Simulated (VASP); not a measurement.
OSZICAR of a VASP run on TlBr (CsCl type):

File OSZICAR:
```
       N       E                     dE             d eps       ncg     rms          rms(c)
DAV:   1     0.101321911488E+03    0.10132E+03   -0.95834E+03   576   0.121E+03
DAV:   2     0.291178139741E+01   -0.98410E+02   -0.96339E+02   712   0.239E+02
DAV:   3    -0.141983091909E+01   -0.43316E+01   -0.43259E+01   620   0.451E+01
DAV:   4    -0.144544225947E+01   -0.25611E-01   -0.25611E-01   698   0.432E+00
DAV:   5    -0.144570373033E+01   -0.26147E-03   -0.26147E-03   656   0.419E-01    0.237E+00
DAV:   6    -0.105638991872E+01    0.38931E+00   -0.76746E-01   614   0.501E+00    0.123E+00
DAV:   7    -0.101881059071E+01    0.37579E-01   -0.20682E-01   590   0.245E+00    0.814E-01
DAV:   8    -0.101751347987E+01    0.12971E-02   -0.26885E-02   566   0.124E+00    0.115E-01
DAV:   9    -0.101710391946E+01    0.40956E-03   -0.25476E-03   656   0.316E-01    0.829E-02
DAV:  10    -0.101730418998E+01   -0.20027E-03   -0.66972E-04   572   0.199E-01    0.266E-02
DAV:  11    -0.101731385022E+01   -0.96602E-05   -0.54175E-05   596   0.641E-02    0.100E-02
DAV:  12    -0.101731578767E+01   -0.19374E-05   -0.32409E-06   662   0.157E-02    0.349E-03
DAV:  13    -0.101731646985E+01   -0.68218E-06   -0.90302E-07   584   0.110E-02    0.881E-04
DAV:  14    -0.101731652674E+01   -0.56899E-07   -0.30254E-08   316   0.133E-03
   1 F= -.10173165E+01 E0= -.10173165E+01  d E =0.000000E+00
```

Problem. Which electronic solver shows in the log?

Solution. It is blocked Davidson (ALGO = Normal, or the opening steps of other solvers). The INCAR had ALGO = Normal.

Problem. Can the final energy be trusted as converged?

Solution. Self-consistency was reached. It stopped with EDIFF = 1E-7, NELM = 100 (vdW-DF2, plane waves, VASP's PBE PAW potentials (set 64)).

The compound is TlBr in the CsCl type structure. It was relaxed first, which changed the volume by +13 %.
